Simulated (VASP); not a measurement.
All values below come from PBE GGA, VASP's PBE PAW potentials (set 64) (plane waves; VASP).

The input files of a VASP run:

### POSCAR
```
La(AgGe)2
1
   -2.1832550000     2.1832550000     5.4840000000
    2.1832550000    -2.1832550000     5.4840000000
    2.1832550000     2.1832550000    -5.4840000000
La Ag Ge
1 2 2
Direct
  0.0000000000   0.0000000000   0.0000000000
  0.7500000000   0.2500000000   0.5000000000
  0.2500000000   0.7500000000   0.5000000000
  0.3881400000   0.3881400000   0.0000000000
  0.6118600000   0.6118600000   0.0000000000
```

### KPOINTS
```
Automatic
0
Gamma
9 9 9
0 0 0
```

### INCAR
```
# general
SYSTEM =La(AgGe)2
PREC   =Accurate
ENCUT  =400
LREAL  =.False.
LASPH  =.True.
NELECT =60.5

# electronic loop
EDIFF  =1E-6
NELM   =100
ALGO   =Normal
LMAXMIX=6

# smearing
ISMEAR =0
SIGMA  =0.05

# functional
GGA    =PE

# ions
ISIF   =2

# output
LWAVE  =.False.
LCHARG =.False.
```

POTCAR, in this order: La Ag Ge_d (PBE.64 set). Program: vasp_std.

Output

**OSZICAR**
```
       N       E                     dE             d eps       ncg     rms          rms(c)
DAV:   1     0.549686909905E+03    0.54969E+03   -0.22962E+04  6244   0.311E+03
DAV:   2     0.965560635768E+02   -0.45313E+03   -0.43120E+03  5720   0.676E+02
DAV:   3    -0.989503395756E+01   -0.10645E+03   -0.10003E+03  5888   0.216E+02
DAV:   4    -0.270001669538E+02   -0.17105E+02   -0.15782E+02  9048   0.731E+01
DAV:   5    -0.278877417656E+02   -0.88757E+00   -0.87546E+00  8808   0.175E+01    0.104E+01
DAV:   6    -0.258733904792E+02    0.20144E+01   -0.25957E+01  8368   0.302E+01    0.933E+00
DAV:   7    -0.257710156543E+02    0.10237E+00   -0.30067E+00  8616   0.121E+01    0.402E+00
DAV:   8    -0.257465194199E+02    0.24496E-01   -0.59363E-01  8056   0.511E+00    0.107E+00
DAV:   9    -0.257366657873E+02    0.98536E-02   -0.77932E-02  8544   0.198E+00    0.310E-01
DAV:  10    -0.257360492386E+02    0.61655E-03   -0.13734E-02  8816   0.776E-01    0.108E-01
DAV:  11    -0.257361268380E+02   -0.77599E-04   -0.11355E-03  8332   0.230E-01    0.425E-02
DAV:  12    -0.257361241947E+02    0.26433E-05   -0.11063E-04  9056   0.812E-02    0.141E-02
DAV:  13    -0.257361225735E+02    0.16212E-05   -0.32881E-05  8448   0.362E-02    0.407E-03
DAV:  14    -0.257361220419E+02    0.53160E-06   -0.39301E-06  6136   0.131E-02
   1 F= -.25736122E+02 E0= -.25734864E+02  d E =-.251567E-02
```

### OUTCAR
```
------------------------ aborting loop because EDIFF is reached ----------------------------------------
  FORCE on cell =-STRESS in cart. coord.  units (eV):
  Direction    XX          YY          ZZ          XY          YZ          ZX
  --------------------------------------------------------------------------------------
  Total       -4.8481203     -4.8481203     -5.0469340      0.0000000     -0.0000000      0.0000000
  in kB      -74.2878180    -74.2878180    -77.3342441      0.0000000     -0.0000000      0.0000000
  external PRESSURE =     -75.3032934 kB  Pullay stress =       0.0000000 kB
  volume of cell :      104.56
      direct lattice vectors                 reciprocal lattice vectors
    -2.183255000  2.183255000  5.484000000     0.000000000  0.229015850  0.091174325
     2.183255000 -2.183255000  5.484000000     0.229015850  0.000000000  0.091174325
     2.183255000  2.183255000 -5.484000000     0.229015850  0.229015850  0.000000000
 POSITION                                       TOTAL-FORCE (eV/Angst)
 -----------------------------------------------------------------------------------
      0.00000      0.00000      0.00000        -0.000000     -0.000000     -0.000000
      0.00000      2.18325      2.74200        -0.000000     -0.000000     -0.000000
      2.18325      0.00000      2.74200        -0.000000     -0.000000     -0.000000
      0.00000      0.00000      4.25712        -0.000000     -0.000000     -0.090747
      0.00000      0.00000      6.71088         0.000000      0.000000      0.090747
 -----------------------------------------------------------------------------------
    total drift:                               -0.000000     -0.000000      0.000000
  FREE ENERGIE OF THE ION-ELECTRON SYSTEM (eV)
  ---------------------------------------------------
  free  energy   TOTEN  =       -25.7361220419 eV

  energy  without entropy=      -25.7336063758  energy(sigma->0) =      -25.73486421
```
(Selected blocks of OUTCAR.)

The cell is charged, with a uniform compensating background.

The structure comes from a computed database's Ag2LaGe2 entry (I4/mmm); how it stands against other phases isn't given here. The cell was not relaxed at this level. The run is one of a series of settings (ISMEAR = 0, NELECT = 60.5, SIGMA = 0.05 against the base run), some of them coarse on purpose.
